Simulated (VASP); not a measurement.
# KTeO3 (Pm-3m) in VASP: notebook, part 2 of 2

VASP 6.6.1.

## (3) Single point, r2SCAN

This run uses another cell than the first one, of 13.76 Å³/atom.

POSCAR reads:

```
KTeO3
1.0
    4.0974504698      0.0000000000      0.0000000000
    0.0000000000      4.0974504698      0.0000000000
    0.0000000000      0.0000000000      4.0974504698
K Te O
1 1 3
Direct
    0.0000000000      0.0000000000      0.0000000000
    0.5000000000      0.5000000000      0.5000000000
    0.5000000000      0.5000000000      0.0000000000
    0.0000000000      0.5000000000      0.5000000000
    0.5000000000      0.0000000000      0.5000000000
```

INCAR.step1 reads:

```
SYSTEM = KTeO3
ALGO = Normal
EDIFF = 1E-4
ENCUT = 520
GGA = PE
ISMEAR = -1
LASPH = .True.
LCHARG = .False.
LREAL = .False.
LWAVE = .True.
NBANDS = 24
NELM = 80
PREC = Accurate
SIGMA = 0.05
```

INCAR.step2 reads:

```
SYSTEM = KTeO3
ALGO = Normal
EDIFF = 1E-6
ENCUT = 520
ISIF = 2
ISMEAR = -1
ISTART = 1
LASPH = .True.
LCHARG = .True.
LELF = .True.
LMIXTAU = .True.
LREAL = .False.
LVHAR = .True.
LWAVE = .False.
METAGGA = R2SCAN
NBANDS = 24
NELM = 80
PREC = Accurate
SIGMA = 0.05
```

KPOINTS reads:

```
k-points
0
Gamma
  6 6 6
  0 0 0
```

Potentials or basis: VASP PAW PBE potentials, release 64 (K_sv, Te, O).

Command:

```
cat potpaw_PBE.64/K_sv/POTCAR potpaw_PBE.64/Te/POTCAR potpaw_PBE.64/O/POTCAR > POTCAR
cp INCAR.step1 INCAR
mpirun -np 1 vasp_std > vasp.out
cp INCAR.step2 INCAR
mpirun -np 1 vasp_std > vasp.out
```

OUTCAR:

```text
SYSTEM = KTeO3
   EDIFF = 1E-6
   ENCUT = 520
   ISIF = 2
   ISMEAR = -1
   ISTART = 1
   LASPH = .True.
   LREAL = .False.
   METAGGA = R2SCAN
   NELM = 80
   PREC = Accurate

 ion  position               nearest neighbor table
   1  0.000  0.000  0.000-   2 3.55   2 3.55   2 3.55   2 3.55   2 3.55   2 3.55   2 3.55   2 3.55

   2  0.500  0.500  0.500-   3 2.05   4 2.05   5 2.05   3 2.05   5 2.05   4 2.05   1 3.55   1 3.55
                             1 3.55   1 3.55   1 3.55   1 3.55   1 3.55   1 3.55
   3  0.500  0.500  0.000-   2 2.05   2 2.05
   4  0.000  0.500  0.500-   2 2.05   2 2.05
   5  0.500  0.000  0.500-   2 2.05   2 2.05

  LATTYP: Found a simple cubic cell.
 ALAT       =     4.0974504698

  Lattice vectors:

 A1 = (   4.0974504698,   0.0000000000,   0.0000000000)
 A2 = (   0.0000000000,   4.0974504698,   0.0000000000)
 A3 = (   0.0000000000,   0.0000000000,   4.0974504698)

Analysis of symmetry for initial positions (statically):
=====================================================================
 Subroutine PRICEL returns:
 Original cell was already a primitive cell.

 Routine SETGRP: Setting up the symmetry group for a
 simple cubic supercell.

 Subroutine GETGRP returns: Found 48 space group operations
 (whereof 48 operations were pure point group operations)
 out of a pool of 48 trial point group operations.

The static configuration has the point symmetry O_h .

Analysis of symmetry for dynamics (positions and initial velocities):
=====================================================================
 Subroutine PRICEL returns:
 Original cell was already a primitive cell.

 Routine SETGRP: Setting up the symmetry group for a
 simple cubic supercell.

[... 119 lines left out ...]
   EFERMI =   0.00;   METHOD = LEGACY
   ISMEAR =    -1;   SIGMA  =   0.05  broadening in eV -4-tet -1-fermi 0-gaus
   EFERMI_NEDOS =   21; number of points for ismear=-14 and -15
   IALGO  =     38    algorithm
   IMIX   =      4    mixing-type and parameters
     AMIX     =   0.40;   BMIX     =  1.00
     AMIX_MAG =   1.60;   BMIX_MAG =  1.00
  volume/ion in A,a.u.               =      13.76        92.85
  Fermi-wavevector in a.u.,A,eV,Ry     =   1.281541  2.421761 22.345485  1.642347
  Thomas-Fermi vector in A             =   2.413905
   LORBIT       =      0    0 simple, 1 ext, 2 COOP (PROOUT), +10 PAW based schemes
   METAGGA = R2SCAN    functional components
   LHFCALC =     F    Hartree Fock is set to
   AEXX    =    0.0000 exact exchange contribution
   IVDW    =     0    specifies the selected vdW correction
   LEPSILON=     F    determine dielectric tensor
   LRPA    =     F    only Hartree local field effects (RPA)
 non-spin polarized calculation
  energy-cutoff  :      520.00
  volume of cell :       68.79
 maximum number of plane-waves:      1870
   NGX = 15   NGY = 15   NGZ = 15

 number of electron      32.9999984 magnetization

 Free energy of the ion-electron system (eV)
  ---------------------------------------------------
  ext. energy  EPLUGINS =         0.00000000
  ---------------------------------------------------
  free energy    TOTEN  =       -56.17626272 eV

  energy without entropy =      -56.16467129  energy(sigma->0) =      -56.17046700

 E-fermi :   4.5775     XC(G=0): -10.9337

 val. band max:        4.5468129155   @ k =   0.3333   0.3333   0.1667
 cond. band min:       4.7842827625   @ k =   0.5000   0.1667   0.0000
 fundamental gap:      0.2374698469
 Fermi energy:         4.5774607403

 k-point     1 :       0.0000    0.0000    0.0000
  band No.  band energies     occupation
      1     -25.3616      2.00000
      2     -17.0378      2.00000
      3     -14.1776      2.00000
      4     -14.1776      2.00000
      5      -8.1626      2.00000
      6      -8.1626      2.00000
[... 529 lines left out ...]
     23      14.3516      0.00000
     24      14.3516      0.00000

------------------------ aborting loop because EDIFF is reached ----------------------------------------

  FORCE on cell =-STRESS in cart. coord.  units (eV):
  Direction    XX          YY          ZZ          XY          YZ          ZX
  --------------------------------------------------------------------------------------
  -------------------------------------------------------------------------------------
  Total       -1.1301952     -1.1301952     -1.1301952      0.0000000      0.0000000     -0.0000000
  in kB      -26.3222424    -26.3222424    -26.3222424      0.0000000      0.0000000     -0.0000000
  external PRESSURE =     -26.3222424 kB  Pullay stress =       0.0000000 kB

 VOLUME and BASIS-vectors are now :
 -----------------------------------------------------------------------------
  energy-cutoff  :      520.00
  volume of cell :       68.79
      direct lattice vectors                 reciprocal lattice vectors
     4.097450470  0.000000000  0.000000000     0.244054201  0.000000000  0.000000000
     0.000000000  4.097450470  0.000000000     0.000000000  0.244054201  0.000000000
     0.000000000  0.000000000  4.097450470     0.000000000  0.000000000  0.244054201

 POSITION                                       TOTAL-FORCE (eV/Angst)
 -----------------------------------------------------------------------------------
      0.00000      0.00000      0.00000         0.000000      0.000000      0.000000
      2.04873      2.04873      2.04873         0.000000      0.000000      0.000000
      2.04873      2.04873      0.00000         0.000000      0.000000      0.000000
      0.00000      2.04873      2.04873         0.000000      0.000000      0.000000
      2.04873      0.00000      2.04873         0.000000      0.000000      0.000000
 -----------------------------------------------------------------------------------
    total drift:                                0.000000      0.000000     -0.000000

  FREE ENERGIE OF THE ION-ELECTRON SYSTEM (eV)
  ---------------------------------------------------
  free  energy   TOTEN  =       -56.1762627185 eV

  energy  without entropy=      -56.1646712910  energy(sigma->0) =      -56.17046700
```

OSZICAR.step1:

```text
N       E                     dE             d eps       ncg     rms          rms(c)
DAV:   1     0.221550189099E+03    0.22155E+03   -0.16797E+04   960   0.131E+03
DAV:   2    -0.175010887025E+02   -0.23905E+03   -0.23068E+03  1288   0.318E+02
DAV:   3    -0.300772158883E+02   -0.12576E+02   -0.12504E+02  1248   0.686E+01
DAV:   4    -0.304063800231E+02   -0.32916E+00   -0.32885E+00  1424   0.103E+01
DAV:   5    -0.304089021266E+02   -0.25221E-02   -0.25220E-02  1208   0.893E-01    0.260E+01
DAV:   6    -0.253004268225E+02    0.51085E+01   -0.17252E+01  1136   0.255E+01    0.139E+01
DAV:   7    -0.252254398619E+02    0.74987E-01   -0.10909E+00  1104   0.608E+00    0.156E+01
DAV:   8    -0.252078115107E+02    0.17628E-01   -0.27560E-02  1288   0.104E+00    0.135E+01
DAV:   9    -0.251865542981E+02    0.21257E-01   -0.78299E-02  1216   0.201E+00    0.136E+00
DAV:  10    -0.251846017178E+02    0.19526E-02   -0.98941E-03  1136   0.611E-01    0.133E+00
DAV:  11    -0.251847317377E+02   -0.13002E-03   -0.11397E-03  1184   0.214E-01    0.275E-01
DAV:  12    -0.251846938928E+02    0.37845E-04   -0.22560E-04   928   0.104E-01
   1 F= -.25184694E+02 E0= -.25178774E+02  d E =-.118399E-01
```

Wall time 78 s (1 thread of AMD EPYC 9R45 (Zen 5), shared host); peak memory 0.16 GiB.

What came out:

```yaml
Free_energy: -56.1763 eV
Pressure: -2.6 GPa
Band_gap_on_the_k_mesh: zero (an odd number of electrons rules out a gap without spin polarisation)
```

Caveat: the PAW data sets were made with another functional, which shifts forces and pressure a little; spin-orbit coupling is left out, which moves the levels of the heavy elements; an odd number of electrons without spin polarisation forces a metal; a magnetic or distorted state may lie lower.
